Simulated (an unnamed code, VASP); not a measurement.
# H2O in two plane-wave programs

Aim: how closely do two programs agree when they are given the same cell, functional and k mesh?

Calculated with the unnamed code; plane waves, with VASP 6.6.1 beside it; single point at r2SCAN with rVV10.

## (1) The starting structure

The cell holds 3 atoms: 1 O and 2 H. Its edges and angles: a = 10.000 Å, b = 12.500 Å, c = 12.000 Å, α = 90.0°, β = 90.0°, γ = 90.0°. Vacuum lies along a, b and c.

As a file:

```
O H
1.0
    10.00000    0.00000    0.00000
     0.00000   12.50000    0.00000
     0.00000    0.00000   12.00000
O H
1 2
Direct
  0.50000 0.50000 0.52466
  0.50000 0.56156 0.47525
  0.50000 0.43844 0.47525
```

## (2) VASP: single point, r2SCAN with rVV10

With cell and atoms fixed, the geometry can't cause a difference; cores, projectors, grids and the points listed under the comparison can.

Lines of VASP's logs that name or quote its potential files are left out.

INCAR

```
SYSTEM = H2O
PREC = Normal
ENCUT = 500
EDIFF = 1E-05
NELM = 120
ISMEAR = 0
SIGMA = 0.01
LREAL = Auto
ALGO = Normal
METAGGA = R2SCAN
LUSE_VDW = .TRUE.
IVDW_NL = 2
BPARAM = 11.95
CPARAM = 0.0093
LASPH = .TRUE.
NBANDS = 10
LORBIT = 11
LWAVE = .FALSE.
LCHARG = .FALSE.
NCORE = 5
ISYM = 0
```

POSCAR

```
H2O
1.0
   10.0000000000      0.0000000000      0.0000000000
    0.0000000000     12.5000000000      0.0000000000
    0.0000000000      0.0000000000     12.0000000000
O H
1 2
Direct
    0.4999999967      0.4999999880      0.5246567221
    0.5000000015      0.5615617110      0.4752487169
    0.5000000018      0.4384383010      0.4752487310
```

KPOINTS

```
Automatic mesh
0
Gamma
1 1 1
0 0 0
```

Potentials, in the order of the species: O and H (PBE family, release 64).

Started as:

```
$ mpirun -np 5 vasp_gam
```

Numbers of over 12 decimals in the logs are rounded to 6 here.

Output:

```text
[banner, memory and clock lines left out]
running    5 mpi-ranks, on    1 nodes
 distrk:  each k-point on    5 cores,    1 groups
 distr:  one band on    5 cores,    1 groups

 POSCAR found type information on POSCAR O H
 POSCAR found :  2 types and       3 ions
|                                                                             |
|           W    W    AA    RRRRR   N    N  II  N    N   GGGG   !!!           |
|           W    W   A  A   R    R  NN   N  II  NN   N  G    G  !!!           |
|           W    W  A    A  R    R  N N  N  II  N N  N  G       !!!           |
|           W WW W  AAAAAA  RRRRR   N  N N  II  N  N N  G  GGG   !            |
|           WW  WW  A    A  R   R   N   NN  II  N   NN  G    G                |
|           W    W  A    A  R    R  N    N  II  N    N   GGGG   !!!           |
|                                                                             |
|     For optimal performance we recommend to set                             |
|       NCORE = 2 up to number-of-cores-per-socket                            |
|     NCORE specifies how many cores store one orbital (NPAR=cpu/NCORE).      |
|     This setting can greatly improve the performance of VASP for DFT.       |
|     The default, NCORE=1 might be grossly inefficient on modern             |
|     multi-core architectures or massively parallel machines. Do your        |
|     Unfortunately you need to use the default for GW and RPA                |
|     calculations (for HF NCORE is supported but not extensively tested      |
|     yet).                                                                   |
|                                                                             |

|                                                                             |
|               ----> ADVICE to this user running VASP <----                  |
|                                                                             |
|     You have switched on vdW-DFT.                                           |
|     This routine was written and supplied by Jiri Klimes. We recommend      |
|     that you carefully read and cite the following publications:            |
|       J. Klimes, D.R. Bowler, A. Michelides                                 |
|          J. Phys.: Cond Matt. 22 022201 (2010)                              |
|       J. Klimes, D.R. Bowler, A. Michelides                                 |
|          Phys. Rev. B. 83, 195131 (2011)                                    |
|     and references therein.                                                 |
|                                                                             |

|                                                                             |
|               ----> ADVICE to this user running VASP <----                  |
|                                                                             |
|     You have a (more or less) 'small supercell' and for smaller cells       |
|     it is recommended to use the reciprocal-space projection scheme!        |
|     The real-space optimization is not efficient for small cells and it     |
|     is also less accurate ...                                               |
|     Therefore, set LREAL=.FALSE. in the INCAR file.                         |
|                                                                             |

|                                                                             |
|               ----> ADVICE to this user running VASP <----                  |
|                                                                             |
|     You enforced a specific xc type in the INCAR file but a different       |
|     [... a line on the potential file left out ...]
|     I HOPE YOU KNOW WHAT YOU ARE DOING!                                     |
|                                                                             |

 LDA part: xc-table for (None), standard interpolation
 POSCAR, INCAR and KPOINTS ok, starting setup
 FFT: planning ... GRIDC
 FFT: planning ... GRID_SOFT
 FFT: planning ... GRID
 WAVECAR not read
 entering main loop
       N       E                     dE             d eps       ncg     rms          rms(c)
Total rVV10 correction in eV:      0.3432496     8.0027105
DAV:   1     0.773802269550E+02    0.77380E+02   -0.16046E+03    28   0.338E+02
DAV:   2     0.665668358256E+01   -0.70724E+02   -0.70368E+02    36   0.798E+01
DAV:   3    -0.186381036242E+02   -0.25295E+02   -0.25282E+02    22   0.748E+01
DAV:   4    -0.195299295874E+02   -0.89183E+00   -0.89171E+00    32   0.187E+01
DAV:   5    -0.195308635943E+02   -0.93401E-03   -0.93400E-03    20   0.533E-01    0.742E+00
Total rVV10 correction in eV:      0.3452198     8.0140726
DAV:   6    -0.151128516537E+02    0.44180E+01   -0.57957E+00    20   0.132E+01    0.305E+00
Total rVV10 correction in eV:      0.3460524     8.0199917
DAV:   7    -0.149752139859E+02    0.13764E+00   -0.40521E-01    28   0.377E+00    0.199E+00
Total rVV10 correction in eV:      0.3469389     8.0288895
DAV:   8    -0.149609538769E+02    0.14260E-01   -0.10220E-01    28   0.293E+00    0.494E-01
Total rVV10 correction in eV:      0.3470871     8.0295431
DAV:   9    -0.149559443402E+02    0.50095E-02   -0.61023E-02    22   0.140E+00    0.214E-01
Total rVV10 correction in eV:      0.3471249     8.0299999
DAV:  10    -0.149699720966E+02   -0.14028E-01   -0.17255E-02    20   0.112E+00    0.105E-01
Total rVV10 correction in eV:      0.3470818     8.0276095
DAV:  11    -0.149707974632E+02   -0.82537E-03   -0.16867E-03    28   0.347E-01    0.488E-02
Total rVV10 correction in eV:      0.3469293     8.0189397
DAV:  12    -0.149778482112E+02   -0.70507E-02   -0.63520E-03    20   0.570E-01    0.511E-02
Total rVV10 correction in eV:      0.3467706     8.0140538
DAV:  13    -0.149793314801E+02   -0.14833E-02   -0.13249E-03    20   0.336E-01    0.247E-02
Total rVV10 correction in eV:      0.3466404     8.0088829
DAV:  14    -0.149807233673E+02   -0.13919E-02   -0.33734E-04    20   0.207E-01    0.231E-02
Total rVV10 correction in eV:      0.3466003     8.0074549
DAV:  15    -0.149810213592E+02   -0.29799E-03   -0.71276E-05    20   0.826E-02    0.829E-03
Total rVV10 correction in eV:      0.3465218     8.0047180
DAV:  16    -0.149815708586E+02   -0.54950E-03   -0.75062E-05    20   0.835E-02    0.401E-03
Total rVV10 correction in eV:      0.3464982     8.0040292
DAV:  17    -0.149816518851E+02   -0.81027E-04   -0.79576E-06    28   0.349E-02    0.565E-03
Total rVV10 correction in eV:      0.3464704     8.0033068
DAV:  18    -0.149816842325E+02   -0.32347E-04   -0.14902E-05    20   0.453E-02    0.114E-03
Total rVV10 correction in eV:      0.3464665     8.0031862
DAV:  19    -0.149817135290E+02   -0.29297E-04   -0.19829E-06    32   0.209E-02    0.171E-03
Total rVV10 correction in eV:      0.3464603     8.0029903
DAV:  20    -0.149817497094E+02   -0.36180E-04   -0.20395E-06    20   0.215E-02    0.554E-04
Total rVV10 correction in eV:      0.3464592     8.0029521
DAV:  21    -0.149817455710E+02    0.41383E-05   -0.64350E-07    20   0.125E-02
Total rVV10 correction in eV:      0.3464572     8.0028810
Total rVV10 correction in eV:      0.3464583     8.0029152
   1 F= -.14981746E+02 E0= -.14981746E+02  d E =-.401520E-21
```

From OUTCAR (step 2):

```text
ion  position               nearest neighbor table
   1  0.500  0.500  0.525-   3 0.97   2 0.97
   2  0.500  0.562  0.475-   1 0.97
   3  0.500  0.438  0.475-   1 0.97

 Found      1 irreducible k-points:

   k-points           NKPTS =      1   k-points in BZ     NKDIM =      1   number of bands    NBANDS=     10

   dimension x,y,z NGX =    56 NGY =   70 NGZ =   70
   dimension x,y,z NGXF=   112 NGYF=  140 NGZF=  140

   ENCUT  =  500.0 eV  36.75 Ry    6.06 a.u.  18.23 22.79 21.88*2*pi/ulx,y,z

   NELECT =       8.0000    total number of electrons

 k-points in reciprocal lattice and weights: Automatic mesh
   0.00000000  0.00000000  0.00000000       1.000

 average (electrostatic) potential at core
       1 -84.0852       2 -46.6711       3 -46.6707

 E-fermi :  -7.4056

 k-point     1 :       0.0000    0.0000    0.0000
  band No.  band energies     occupation
      1     -26.4927      2.00000
      2     -13.4015      2.00000
      3      -9.5451      2.00000
      4      -7.4720      2.00000
      5      -0.3519      0.00000
      6       0.4960      0.00000
      7       0.8434      0.00000
      8       1.0255      0.00000
      9       1.0697      0.00000
    ...

  Total       -0.0239155     -0.5179406     -0.2799920      0.0000070     -0.0001426     -0.0011157
  in kB       -0.0255446     -0.5532218     -0.2990646      0.0000074     -0.0001523     -0.0011917
  external PRESSURE =      -0.2926103 kB  Pullay stress =       0.0000000 kB

  energy-cutoff  :      500.00
  volume of cell :     1500.00
      direct lattice vectors                 reciprocal lattice vectors
    10.000000000  0.000000000  0.000000000     0.100000000  0.000000000  0.000000000
     0.000000000 12.500000000  0.000000000     0.000000000  0.080000000  0.000000000
     0.000000000  0.000000000 12.000000000     0.000000000  0.000000000  0.083333333

 POSITION                                       TOTAL-FORCE (eV/Angst)
 -----------------------------------------------------------------------------------
      5.00000      6.25000      6.29588        -0.000444     -0.000472     -0.485421
      5.00000      7.01952      5.70298         0.000222     -0.321298      0.242655
      5.00000      5.48048      5.70298         0.000222      0.321770      0.242766
 -----------------------------------------------------------------------------------
    total drift:                               -0.000199      0.000468     -0.073987

  FREE ENERGIE OF THE ION-ELECTRON SYSTEM (eV)
  ---------------------------------------------------
  free  energy   TOTEN  =       -14.9817455710 eV

  energy  without entropy=      -14.9817455710  energy(sigma->0) =      -14.98174557

 total charge
# of ion       s       p       d       tot
------------------------------------------
    1        1.572   3.622   0.000   5.195
    2        0.625   0.124   0.000   0.749
    3        0.625   0.124   0.000   0.749
--------------------------------------------------
tot          2.823   3.871   0.000   6.694
```

The run ends at a pressure of -0.03 GPa, with forces up to 0.49 eV/Å.

## (3) the unnamed code: single point, r2SCAN with rVV10

The unnamed code runs on its default PAW (the set named soft_2) files.

The same cell, functional, mesh and smearing now go to the unnamed code, which takes its cutoff from its data sets.

input.yaml

```yaml
crystal:
  lattice:
    - [10.0, 0.0, 0.0]
    - [0.0, 12.5, 0.0]
    - [0.0, 0.0, 12.0]
  atoms:
    - { symbol: O, position: [0.4999999967, 0.499999988, 0.5246567221] }
    - { symbol: H, position: [0.5000000015, 0.561561711, 0.4752487169] }
    - { symbol: H, position: [0.5000000018, 0.438438301, 0.475248731] }
hamiltonian:
  xc: r2scan
  pseudopotentials: { kind: paw }
  dispersion: rvv10
kpoints:
  mp_grid: { grid: [1, 1, 1] }
scf:
  occupations: { method: gaussian, width: 0.01 }
  n_extra_bands: 4
output:
  forces: true
  eigenvalues: true
```

Started as:

```
$ dft run input.yaml --threads 2 --pin off --max-ram 4608MiB --backend cpu --events-out ev --progress --plain --runs-dir out
```

Output:

```text
scf.n_extra_bands = 4 over 4 filled bands (N_el = 8.0): the run solves 8 bands
Engine: dft, aarch64-unknown-linux-gnu
Pseudopotentials: kind: paw
Pseudopotential: O, paw, valence charge 6, recommended cutoff 500 eV (meta_gga), O.paw
Pseudopotential: H, paw, valence charge 1, recommended cutoff 500 eV (meta_gga), H.paw
Functional definition: r2SCAN+rVV10
  parameter k0 = 0.174
  parameter k1 = 0.065
  parameter a1 = 4.9479
  exchange = r2scan_x(k0 = k0, k1 = k1, a1 = a1)
  correlation = r2scan_c + rvv10(11.95, 0.0093)
Crystal: 3 atoms, lattice volume = 1500.000 Å³
Basis set: ecut = 500 eV, 38131 PW (Γ), exchange–correlation on 360×432×400 points (64 copies of the dense FFT grid, shifted against one another)
Bands: 8, of which v1, the nominal top of the filled ones, is band 4 counted from 1 (3 counted from 0)
Symmetry: 4 space group operations
Space group: Pmm2 (ITA 25), of the structure as read, at distance tolerance 1.1e-4 Å
k-points: 1
Non-local potential: O, projectors of the file, l = 0: 2, l = 1: 2, l = 2: 1
Non-local potential: H, projectors of the file, l = 0: 2, l = 1: 1
PAW form: soft (Blöchl's): semilocal exchange-correlation on the pseudo side does not see the compensation charge
rVV10 density: all electrons in the spheres
PAW frozen core: O, regenerated for the run's functional (the file was generated under x = pbe(κ = 0.804, μ = 0.219515), c = pbe(β = 0.066725))
PAW one-centre angular grid: O, 302 points (default); XC on 160 Gauss nodes
PAW one-centre angular grid: H, 302 points (default); XC on 160 Gauss nodes
Initial density: superposition of atomic densities (neutral atoms: chi_scale 0, normalization atom), corrected by the library's trained network
Initial wavefunctions: pseudopotential atomic-orbital guess
Functional: x = r2scan, c = r2scan + rvv10(b = 11.95, C = 0.0093); τ floored in thin density (d = 2e-4 eV/Å³)
SCF iter   1: F=—  HF=-599.994990 eV  |F-HF|=—  |Δ(HF+E_count)|=         —  Δρ=1.02e-3  dr2=2.37e-2  dr2_τ=1.55e-1  ethr=1.77e-3  ⟨swp⟩=7.0  Hψ=86  notcnv=0
preconditioner: auto → Resta (q_TF=auto, 1.140 Å⁻¹)  ε∞=1.0  [insulator: Δε(μ)=7.149 eV  Ē_g=10.751 eV  σ=0.010 eV  W_gap=1.00  n_scr=34 (ndim 8)  ℏωp=2.3 eV  f_vac=0.931  D(μ)=0.00/eV (n_scr^D=0)  ε∞_Penn≈1.0  vacuum switching on, ρ_ref=8.4e-3 e/Å³]
SCF iter   2: F=—  HF=-599.924477 eV  |F-HF|=—  |Δ(HF+E_count)|=   7.05e-2  Δρ=9.25e-4  dr2=5.87e-3  dr2_τ=1.47e-3  ethr=2.96e-4  ⟨swp⟩=4.0  Hψ=29  notcnv=0
SCF iter   3: F=—  HF=-599.923967 eV  |F-HF|=—  |Δ(HF+E_count)|=   5.11e-4  Δρ=2.91e-4  dr2=6.42e-4  dr2_τ=6.26e-5  ethr=7.34e-5  ⟨swp⟩=3.0  Hψ=16  notcnv=0
SCF iter   4: F=—  HF=-599.924479 eV  |F-HF|=—  |Δ(HF+E_count)|=   5.12e-4  Δρ=7.37e-5  dr2=6.63e-5  dr2_τ=8.52e-6  ethr=8.03e-6  ⟨swp⟩=5.0  Hψ=26  notcnv=0
SCF iter   5: F=—  HF=-599.924504 eV  |F-HF|=—  |Δ(HF+E_count)|=   2.49e-5  Δρ=1.31e-5  dr2=1.50e-6  dr2_τ=1.30e-7  ethr=8.28e-7  ⟨swp⟩=4.0  Hψ=20  notcnv=0
SCF iter   6: F=-599.924516 eV  HF=-599.924516 eV  |F-HF|=1.91e-7  |Δ(HF+E_count)|=   1.24e-5  Δρ=3.33e-6  dr2=7.48e-8  dr2_τ=1.06e-8  ethr=1.25e-9  ⟨swp⟩=8.0  Hψ=69  notcnv=0
SCF 1 converged in 6 iterations: F = -599.924516 eV  dr2 = 7.48e-8
  greatest PAW one-centre occupation: 0.874 electrons in one spin orbital (limit 2), on the O atom at site 0 (counted from 0), in its partial waves of l = 0
SCF converged after 6 iterations
Free energy (F): -599.924516 eV
Harris-Foulkes:  -599.924516 eV  (|F-HF|=1.91e-7)
Internal energy: -599.924516 eV  (E = F + TS)
E sigma→0 (E₀):  -599.924516 eV
Fermi energy:    -3.887325 eV
--- Per-component energies (eV) ---
  E_band       = -113.673142
  E_kinetic    = 203.040600
  E_local      = -1147.644787  (includes V_loc(G=0)·N_el)
  E_nonlocal   = 51.103458
  E_hartree    = 469.918838
  E_xc         = -89.604794
  E_vxc        = -130.945931  (∫ρ·V_xc dr)
  E_paw        = -161.543972  (= ΣΔE_a)
  E_vpaw       = -38.975361  (= ΣTr[D̂ρ^β])
  E_aug_tail   = 0.000234  (compensation charges beyond the density's cutoff)
  E_vtau       = 9.917482  (kinetic-family band-sum trace: ∫τ·v_τ [+ j·A + Jᵃ·Aᵃ] dr)
  E_ewald      = 74.837848
  E_core_change = -0.031941  (= ΣΔE_core)
  E_smearing   = -0.000000  (= −TS)
  E_closure    = 0.000000  (closes the sum)
  Σ components = -599.924516   (vs F -599.924516, Δ=0.00e0)
--- Forces (eV/Å), atoms counted from 1 ---
  atom   1  O      0.00000000     0.00000000    -0.58482771
  atom   2  H      0.00000000    -0.49950224     0.29245516
  atom   3  H     -0.00000000     0.49950224     0.29245516
  max |Σ_I F_I| component: 8.26e-5 eV/Å
--- Band table (eV) ---
  k-point 0: bands = ["-26.4299", "-13.3671", "-9.5762", "-7.4633", "-0.3113", "0.5581", "0.8878", "1.0525"]
```

Elapsed: 3 min, on 2 threads of Arm Neoverse N1, shared host; peak memory 3.5 GiB.

## (4) Comparison

Known differences besides the potentials themselves: VASP keeps PBE cores, the unnamed code makes them for the functional; the cutoff is 500 eV in the unnamed code and 500 eV in VASP (PREC = Normal, projectors in real space). Total energies have different zeros and are not compared.

Both answers:

| quantity | unnamed code | VASP | difference |
| --- | --- | --- | --- |
| gap on the k mesh (eV) | 7.152 | 7.120 | +0.032 |

Forces (eV/Å; atoms numbered as in POSCAR):

| atom | unnamed code x, y, z | VASP x, y, z |
| --- | --- | --- |
| O1 | 0.000, 0.000, -0.585 | 0.000, 0.000, -0.485 |
| H2 | 0.000, -0.500, 0.292 | 0.000, -0.321, 0.243 |
| H3 | 0.000, 0.500, 0.292 | 0.000, 0.322, 0.243 |

The forces differ by 93 meV/Å r.m.s., which is 37.4 % of the r.m.s. force of 0.25 eV/Å (both taken over all components).

## (5) What the set-up changes

Further runs change the set-up of one program: the unnamed code's method, potentials or start, or VASP's data sets, cutoff or form of LDA. The table gives the unnamed code less VASP for each quantity, since a change that brings one quantity closer may part another.

| run | r.m.s. force difference (meV/Å) | gap on the k mesh (eV) |
| --- | --- | --- |
| as above | 93 | 0.032 |
| cores kept as stored | 95 | 0.032 |

The further unnamed-code run took 3 min on 2 threads of Arm Neoverse N1, shared host.

## (6) Outcome

```json
{
  "r.m.s. force difference (single point, r2SCAN with rVV10)": "37 % of the r.m.s. force"
}
```

The r.m.s. force difference is 37 % of the r.m.s. force (single point, r2SCAN with rVV10), beyond the 3 % picked in this series as the mark of a large difference. For single point, r2SCAN with rVV10, no further run moves any of the tabulated differences by more than a quarter of its size. 2 further runs of this series are not shown here. Such differences can come from data sets, numerical settings and the points named under the comparisons, not from the functional's error against experiment.

[Lines on the potential files, build, host, timing and source positions are cut from VASP's logs without a mark.]

[Logs are printed without paths, hosts, clocks, repeated set-up lines and the standing remarks that a program may print on its own settings, such as how far it seeks lower states.]

[Hosts, paths, dates, database ids (printed as entryN), source tags and the programs' standing remarks are cut or masked in the printed files.]
